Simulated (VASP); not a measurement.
VASP runs on NaF (rock salt) share one base input (PBE GGA, plane waves, VASP's PBE PAW potentials (set 64)) and change the settings named in each case.

### POSCAR
```
NaF
3.2831030
  0.0000000000   0.7137010322   0.7004504580
  0.7251511756   0.0000000000   0.7004504580
  0.7251511756   0.7137010322   0.0000000000
Na F
1 1
direct
  0.0000000000   0.0000000000   0.0000000000
  0.4860340000   0.5139660000   0.5139660000
```

**INCAR**
```
# general
SYSTEM  =  NaF
PREC    =  Accurate
ENCUT   =  520
LREAL   =  .FALSE.
LASPH   =  .TRUE.

# electronic loop
EDIFF   =  1E-6
NELM    =  100
ALGO    =  Normal

# smearing
ISMEAR  =  0
SIGMA   =  0.05

# functional
GGA     =  PE

# ions
ISIF    =  2

# output
LWAVE   =  .FALSE.
LCHARG  =  .FALSE.
```

**KPOINTS**
```
kpoints
0
gamma
  9 9 9
0 0 0
```

POTCAR, in this order: Na_pv F (PBE.64 set). Program: vasp_std.

```json
[
 {"change": "base run", "E(σ→0) (eV/atom)": "-4.2808", "pressure (GPa)": "0.63", "plane waves": "706"},
 {"change": "ENCUT = 425", "E(σ→0) (eV/atom)": "[?]", "pressure (GPa)": "[?]", "plane waves": "533"},
 {"change": "ENCUT = 450", "E(σ→0) (eV/atom)": "-4.2833", "pressure (GPa)": "[?]", "plane waves": "565"},
 {"change": "ENCUT = 500", "E(σ→0) (eV/atom)": "-4.2809", "pressure (GPa)": "0.44", "plane waves": "664"},
 {"change": "ENCUT = 625", "E(σ→0) (eV/atom)": "-4.2820", "pressure (GPa)": "0.47", "plane waves": "922"},
 {"change": "ENCUT = 700", "E(σ→0) (eV/atom)": "-4.2829", "pressure (GPa)": "0.48", "plane waves": "1091"},
 {"change": "ENCUT = 725", "E(σ→0) (eV/atom)": "-4.2830", "pressure (GPa)": "0.53", "plane waves": "1156"},
 {"change": "ENCUT = 775", "E(σ→0) (eV/atom)": "-4.2833", "pressure (GPa)": "0.65", "plane waves": "1282"}
]
```

### Question
What belongs in the gaps?

### Answer

- ENCUT = 425, E(σ→0) (eV/atom): -4.2862
- ENCUT = 425, pressure (GPa): -3.18
- ENCUT = 450, pressure (GPa): -1.21

Left out are runs that ran out of time, are held back, or changed the cell or the kind of run, fixed moments of cells without a moment, rows past the twelfth, gaps on odd meshes, pressures of charged cells and columns that move by less than the noise.

The compound is NaF in the rock salt structure. The cell was not relaxed at this level, it is distorted from the ideal structure.
